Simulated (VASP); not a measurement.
KTaO$_{3}$ (cubic perovskite): the mBJ gap over mesh and path against the volume, with the cell scaled uniformly; the unscaled starting cell (a = 3.99 Å, set by hand and not relaxed) is at 12.704 Å³/atom. VASP (PAW), 520 eV cut-off, 6×6×6 Γ-centred mesh, Gaussian smearing of 0.050 eV, potentials K_sv Ta_pv O. mBJ is a potential without an energy functional, so only the levels count.  Fit the value as a straight line in ln V.

```json
[
 {"V (Å³/atom)": "11.561", "mBJ gap over mesh and path (eV)": "3.802"},
 {"V (Å³/atom)": "11.942", "mBJ gap over mesh and path (eV)": "3.701"},
 {"V (Å³/atom)": "12.323", "mBJ gap over mesh and path (eV)": "3.599"},
 {"V (Å³/atom)": "12.704", "mBJ gap over mesh and path (eV)": "3.498"},
 {"V (Å³/atom)": "13.085", "mBJ gap over mesh and path (eV)": "3.396"},
 {"V (Å³/atom)": "13.466", "mBJ gap over mesh and path (eV)": "3.297"}
]
```

**Question.** Fit the rows as the text says and predict the value at 11.18.

**Answer.** The slope against ln V is -3.32 eV, the volume deformation potential of this gap. The line misses the rows by up to 0.005 and gives 3.918 at 11.18. The run gave 3.901, -0.017 from the line.

Left out are failed runs and those whose mesh is unfit for this quantity.

The compound is KTaO3 in the cubic perovskite structure. The cell was not relaxed at this level.
